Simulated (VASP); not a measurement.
Data:

```yaml
crystal:
  lattice:
    - [3.22982, 0.00000, 0.00000]
    - [-1.61491, 2.79711, 0.00000]
    - [0.00000, 0.00000, 25.45582]
  atoms:
    - { symbol: Zr, position: [0.66667, 0.33333, 0.44728] }
    - { symbol: Zr, position: [0.33333, 0.66667, 0.35226] }
    - { symbol: Zr, position: [0.66667, 0.33333, 0.64774] }
    - { symbol: Zr, position: [0.33333, 0.66667, 0.55272] }
```

These are PBE GGA, VASP's PBE PAW potentials (set 64) (plane waves; VASP) values and carry that method's errors. Run with PREC = Normal, 400 eV cut-off, 10×10×1 Γ-centred mesh, first-order Methfessel-Paxton smearing of 0.10 eV, potentials Zr_sv.

Question: What does the run give for the energy per atom (σ→0), band gap (on the k-mesh) with the smallest direct gap where there is one?

Answer: 
```yaml
band gap (on the k-mesh): none (metal, semimetal or under 0.01 eV)
energy per atom (σ→0): -8.062 eV/atom
```

Only differences to runs with the same potentials and settings are physical.

The cell is a thin slab with vacuum, built from Zr (hcp): (001) face.
